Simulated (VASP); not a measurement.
Input of a VASP 6.6.1 run:

Contents of INCAR:

```
SYSTEM = MoN2
ALGO     = Normal         ! electronic algorithm
EDIFF    = 1E-7           ! SCF threshold, eV
ENCUT    = 400            ! plane-wave cutoff, eV
GGA      = PE             ! functional
ISIF     = 2              ! what is computed and relaxed
ISMEAR   = 0              ! smearing method
IVDW     = 12             ! dispersion correction
LASPH    = .TRUE.         ! aspherical terms in the spheres
LCHARG   = .FALSE.        ! write CHGCAR
LREAL    = .FALSE.        ! projectors in reciprocal space
LWAVE    = .FALSE.        ! write WAVECAR
NBANDS   = 19             ! bands
NELM     = 80             ! most SCF steps
PREC     = Accurate       ! precision mode
SIGMA    = 0.02           ! smearing width, eV
```

KPOINTS

```
k-points
0
G
  9 9 9
  0 0 0
```

Contents of POSCAR:

```
MoN2
1.0
    1.4270000000      0.8238788300      5.3126666700
   -1.4270000000      0.8238788300      5.3126666700
    0.0000000000     -1.6477576700      5.3126666700
Mo N
1 2
Direct
    1.0000000000      0.0000000000      0.0000000000
    0.2580000000      0.2580000000      0.2580000000
    0.4020000000      0.4020000000      0.4020000000
```

Potentials or basis: VASP PAW PBE potentials, release 64 (Mo_sv, N).

Launch:

```bash
$ cat potpaw_PBE.64/Mo_sv/POTCAR potpaw_PBE.64/N/POTCAR > POTCAR
$ mpirun -np 1 vasp_std > vasp.out
```

Q: Predict the dispersion energy per atom.

A: -0.247 eV.

Q: What does it give for the largest force?

A: 0.758 eV/Å.

Q: What does it give for the band gap on the k mesh?

A: None (metal or under the smearing width).

Forces on the atoms (eV/Å):
```
Mo   0.000  0.000 -0.726
N    0.000  0.000 -0.032
N    0.000  0.000  0.758
```

Timing: the PBE+D3(BJ) single point behind this (3 atoms in its input) took 40 s of wall time on one MPI rank of Intel Xeon 6975P-C (Granite Rapids). The host was shared with other jobs, which can slow a run.
